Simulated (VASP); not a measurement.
Computed with optB88-vdW, VASP's PBE PAW potentials (set 64) (plane waves; VASP).

VASP input:

**KPOINTS**
```
K-points
0
Gamma
  6 6 4
```

**INCAR**
```
! general
SYSTEM   = SnS2
PREC     = Accurate
ENCUT    = 520   ! plane-wave cut-off (eV)
LREAL    = F
LASPH    = T

! electronic loop
EDIFF    = 1E-6
NELM     = 100   ! most electronic steps
ALGO     = Normal   ! blocked Davidson
LMAXMIX  = 4

! smearing
ISMEAR   = 0   ! Gaussian
SIGMA    = 0.05

! functional
GGA      = BO
LUSE_VDW = T
AGGAC    = 0.0
PARAM1   = 0.1833333333
PARAM2   = 0.22

! ions
IBRION   = 2   ! conjugate gradients
NSW      = 60   ! most ionic steps
ISIF     = 3   ! ions, shape and volume
EDIFFG   = -0.02

! output
LWAVE    = F
LCHARG   = F
```

File POSCAR:
```
SnS2
1.0
  1.8299694532  -3.1696003476   0.0000000000
  1.8299694532   3.1696003476   0.0000000000
  0.0000000000   0.0000000000   5.9088544516
Sn S
1 2
Cartesian
  1.8299694532  -3.1696003476   5.9088544516
  1.8299694532   1.0565355623   1.4696927195
  1.8299694532  -1.0565355623   4.4391617321
```

POTCAR, in this order: Sn_d S (PBE.64 set). Program: vasp_std.

The run wrote:

OUTCAR:
```
 ion  position               nearest neighbor table
   1  0.000  0.000  0.000-   2 2.57   3 2.57   3 2.57   2 2.57   3 2.57   2 2.57
   2  0.333  0.667  0.249-   1 2.57   1 2.57   1 2.57
   3  0.667  0.333  0.751-   1 2.57   1 2.57   1 2.57
  LATTYP: Found a hexagonal cell.
 ALAT       =     3.6599391475
 C/A-ratio  =     1.6144679497
 Subroutine PRICEL returns:
 Original cell was already a primitive cell.
 Subroutine GETGRP returns: Found 12 space group operations
The static configuration has the point symmetry D_3d.
The dynamic configuration has the point symmetry D_3d.
 Subroutine INISYM returns: Found 12 space group operations
 Subroutine IBZKPT returns following result:
 Found     24 irreducible k-points:

 Following reciprocal coordinates:
            Coordinates               Weight
  0.000000  0.000000  0.000000      1.000000
  0.166667  0.000000  0.000000      6.000000
  0.333333  0.000000  0.000000      6.000000
  0.500000  0.000000  0.000000      3.000000
  0.166667  0.166667  0.000000      6.000000
  0.333333  0.166667  0.000000     12.000000
  0.333333  0.333333  0.000000      2.000000
  0.000000  0.000000  0.250000      2.000000
  0.166667  0.000000  0.250000      6.000000
  0.000000  0.166667  0.250000      6.000000
  0.333333  0.000000  0.250000      6.000000
  0.000000  0.333333  0.250000      6.000000
  0.500000  0.000000  0.250000      6.000000
  0.166667  0.166667  0.250000     12.000000
  0.333333  0.166667  0.250000     12.000000
 -0.166667  0.500000  0.250000     12.000000
  0.333333  0.333333  0.250000      4.000000
  0.000000  0.000000  0.500000      1.000000
  0.166667  0.000000  0.500000      6.000000
  0.333333  0.000000  0.500000      6.000000
  0.500000  0.000000  0.500000      3.000000
  0.166667  0.166667  0.500000      6.000000
...
```

OSZICAR:
```
       N       E                     dE             d eps       ncg     rms          rms(c)
DAV:   1     0.209465484206E+03    0.20947E+03   -0.12824E+04   832   0.182E+03
DAV:   2     0.159098971364E+02   -0.19356E+03   -0.18949E+03   904   0.421E+02
DAV:   3    -0.662186631083E+01   -0.22532E+02   -0.21520E+02  1066   0.127E+02
DAV:   4    -0.741105428742E+01   -0.78919E+00   -0.78800E+00  1017   0.244E+01
DAV:   5    -0.743068284949E+01   -0.19629E-01   -0.19626E-01  1329   0.391E+00    0.811E+00
DAV:   6    -0.689554691710E+01    0.53514E+00   -0.14211E+00  1206   0.125E+01    0.609E+00
DAV:   7    -0.687603617692E+01    0.19511E-01   -0.30056E-01  1025   0.345E+00    0.236E+00
DAV:   8    -0.687691267017E+01   -0.87649E-03   -0.24397E-02  1096   0.169E+00    0.728E-01
DAV:   9    -0.687724031848E+01   -0.32765E-03   -0.26820E-03   992   0.464E-01    0.148E-01
DAV:  10    -0.687718982274E+01    0.50496E-04   -0.42515E-04  1178   0.184E-01    0.869E-02
DAV:  11    -0.687722176776E+01   -0.31945E-04   -0.56954E-05   950   0.574E-02    0.157E-02
DAV:  12    -0.687722164106E+01    0.12670E-06   -0.40232E-06  1114   0.167E-02
   1 F= -.68772216E+01 E0= -.68772216E+01  d E =-.687722E+01
       N       E                     dE             d eps       ncg     rms          rms(c)
DAV:   1    -0.743656716933E+01   -0.55935E+00   -0.14853E+01  1077   0.661E+01    0.459E+00
DAV:   2    -0.701189667998E+01    0.42467E+00   -0.85645E-01  1042   0.150E+01    0.201E+00
DAV:   3    -0.688798118766E+01    0.12392E+00   -0.38549E-01  1035   0.949E+00    0.438E-01
DAV:   4    -0.688505999983E+01    0.29212E-02   -0.17926E-02   896   0.130E+00    0.209E-01
DAV:   5    -0.688347304256E+01    0.15870E-02   -0.14815E-03  1266   0.428E-01    0.960E-02
DAV:   6    -0.688334301316E+01    0.13003E-03   -0.23050E-04   965   0.221E-01    0.187E-02
DAV:   7    -0.688333754650E+01    0.54667E-05   -0.39742E-05  1061   0.105E-01    0.932E-03
DAV:   8    -0.688333834360E+01   -0.79710E-06   -0.28837E-06   871   0.178E-02
   2 F= -.68833383E+01 E0= -.68833383E+01  d E =-.611670E-02
       N       E                     dE             d eps       ncg     rms          rms(c)
DAV:   1    -0.702210705828E+01   -0.13877E+00   -0.30730E+00  1037   0.268E+01    0.227E+00
DAV:   2    -0.692506329766E+01    0.97044E-01   -0.19773E-01  1044   0.752E+00    0.942E-01
DAV:   3    -0.689932339966E+01    0.25740E-01   -0.77010E-02  1034   0.439E+00    0.239E-01
DAV:   4    -0.689860891332E+01    0.71449E-03   -0.37203E-03  1034   0.588E-01    0.129E-01
DAV:   5    -0.689831576835E+01    0.29314E-03   -0.32515E-04  1278   0.208E-01    0.518E-02
DAV:   6    -0.689829972437E+01    0.16044E-04   -0.36111E-05   932   0.700E-02    0.122E-02
DAV:   7    -0.689830061250E+01   -0.88813E-06   -0.46360E-06   981   0.240E-02
   3 F= -.68983006E+01 E0= -.68983006E+01  d E =-.210790E-01
       N       E                     dE             d eps       ncg     rms          rms(c)
DAV:   1    -0.689835636455E+01   -0.56640E-04   -0.16071E-03  1066   0.640E-01    0.503E-02
DAV:   2    -0.689830601781E+01    0.50347E-04   -0.99811E-05  1052   0.168E-01    0.213E-02
DAV:   3    -0.689829277735E+01    0.13240E-04   -0.41260E-05  1044   0.102E-01    0.520E-03
DAV:   4    -0.689829306293E+01   -0.28558E-06   -0.16841E-06   469   0.136E-02
   4 F= -.68982931E+01 E0= -.68982931E+01  d E =-.210714E-01
       N       E                     dE             d eps       ncg     rms          rms(c)
DAV:   1    -0.690016889567E+01   -0.18761E-02   -0.51052E-02   843   0.175E+00    0.217E-01
DAV:   2    -0.689919376422E+01    0.97513E-03   -0.31979E-03  1116   0.677E-01    0.119E-01
DAV:   3    -0.689887227131E+01    0.32149E-03   -0.62856E-04  1162   0.277E-01    0.532E-02
DAV:   4    -0.689882695910E+01    0.45312E-04   -0.13441E-04  1211   0.141E-01    0.149E-02
DAV:   5    -0.689882619020E+01    0.76890E-06   -0.21017E-05  1219   0.443E-02    0.492E-03
DAV:   6    -0.689882624544E+01   -0.55239E-07   -0.19917E-06   640   0.157E-02
   5 F= -.68988262E+01 E0= -.68988262E+01  d E =-.533183E-03
       N       E                     dE             d eps       ncg     rms          rms(c)
DAV:   1    -0.689974177954E+01   -0.91559E-03   -0.30042E-02   843   0.134E+00    0.166E-01
DAV:   2    -0.689916915364E+01    0.57263E-03   -0.18832E-03  1107   0.529E-01    0.910E-02
DAV:   3    -0.689898063563E+01    0.18852E-03   -0.37047E-04  1155   0.214E-01    0.411E-02
DAV:   4    -0.689895402170E+01    0.26614E-04   -0.78756E-05  1196   0.107E-01    0.115E-02
DAV:   5    -0.689895356209E+01    0.45960E-06   -0.12894E-05  1217   0.342E-02    0.380E-03
DAV:   6    -0.689895358114E+01   -0.19045E-07   -0.11427E-06   501   0.121E-02
   6 F= -.68989536E+01 E0= -.68989536E+01  d E =-.660518E-03
       N       E                     dE             d eps       ncg     rms          rms(c)
DAV:   1    -0.689903762833E+01   -0.84066E-04   -0.86446E-03   821   0.749E-01    0.635E-02
DAV:   2    -0.689902504525E+01    0.12583E-04   -0.57626E-04   958   0.230E-01    0.320E-02
DAV:   3    -0.689900496200E+01    0.20083E-04   -0.42237E-05  1006   0.774E-02    0.164E-02
DAV:   4    -0.689900060418E+01    0.43578E-05   -0.11021E-05  1167   0.433E-02    0.540E-03
DAV:   5    -0.689899982863E+01    0.77554E-06   -0.93349E-07   460   0.141E-02
   7 F= -.68989998E+01 E0= -.68989998E+01  d E =-.462475E-04
```

File OUTCAR:
```
------------------------ aborting loop because EDIFF is reached ----------------------------------------
  FORCE on cell =-STRESS in cart. coord.  units (eV):
  Direction    XX          YY          ZZ          XY          YZ          ZX
  --------------------------------------------------------------------------------------
  Total       -0.0312081     -0.0312081     -0.0546708      0.0000000      0.0000000      0.0000000
  in kB       -0.7069221     -0.7069222     -1.2383951      0.0000000      0.0000000      0.0000000
  external PRESSURE =      -0.8840798 kB  Pullay stress =       0.0000000 kB
  volume of cell :       70.73
      direct lattice vectors                 reciprocal lattice vectors
     1.855568904 -3.213939909  0.000000000     0.269459139 -0.155572293 -0.000000000
     1.855568904  3.213939909 -0.000000000     0.269459139  0.155572293  0.000000000
    -0.000000000 -0.000000000  5.930100706     0.000000000  0.000000000  0.168631200
  FREE ENERGIE OF THE ION-ELECTRON SYSTEM (eV)
  ---------------------------------------------------
  free  energy   TOTEN  =        -6.8989998286 eV

  energy  without entropy=       -6.8989998286  energy(sigma->0) =       -6.89899983

 reached required accuracy - stopping structural energy minimisation
```
(Selected blocks of OUTCAR.)

### CONTCAR
```
SnS2
   1.00000000000000
     1.8555689043143797   -3.2139399093179484    0.0000000000000000
     1.8555689043143797    3.2139399093179484   -0.0000000000000000
    -0.0000000000000000   -0.0000000000000000    5.9301007061488731
  Sn              S
     1     2
Direct
     0.0000000000000000    0.0000000000000000    0.0000000000000000
     0.3333330000000032    0.6666669999999968    0.2501266410634803
     0.6666669999999968    0.3333330000000032    0.7498733589365196
```

Energy and stress use the plane-wave basis of the starting cell.

The compound is SnS2 in the 1T layered structure. This run relaxes it. Symmetry was kept, so distortions that lower it aren't found. The start is the result of an earlier pass.
